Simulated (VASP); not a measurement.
**SiOs (space group P2_13): computed properties**

The numbers are results of r2SCAN meta-GGA, VASP's PBE PAW potentials (set 64) (plane waves; VASP), not measurements.

| Quantity | Result |
|---|---|
| space group | P2_13 (198) |
| cell | a = b = c = 4.765 Å, α = β = γ = 90.00° |
| volume per atom | 13.52 Å^3/atom |
| band gap (over mesh and band path) | 0.62 eV |
| smallest direct gap (over mesh and band path) | 0.67 eV |
| density | 13.40 g/cm³ |

```
OsSi
1.0
    4.76510     0.00000     0.00000
    0.00000     4.76510     0.00000
    0.00000     0.00000     4.76510
Si Os
4 4
Cartesian
  0.78394   1.59861   3.16649
  1.59861   3.16649   0.78394
  3.16649   0.78394   1.59861
  3.98116   3.98116   3.98116
  4.17704   2.97061   1.79449
  2.97061   1.79449   4.17704
  1.79449   4.17704   2.97061
  0.58806   0.58806   0.58806
```

Unless said otherwise, spin-orbit coupling is left out, though it shifts the bands of the heavy elements here.

The structure comes from a computed database's SiOs entry (P2_13); how it stands against other phases isn't given here. It was relaxed first. Symmetry was kept, so distortions that lower it aren't found.
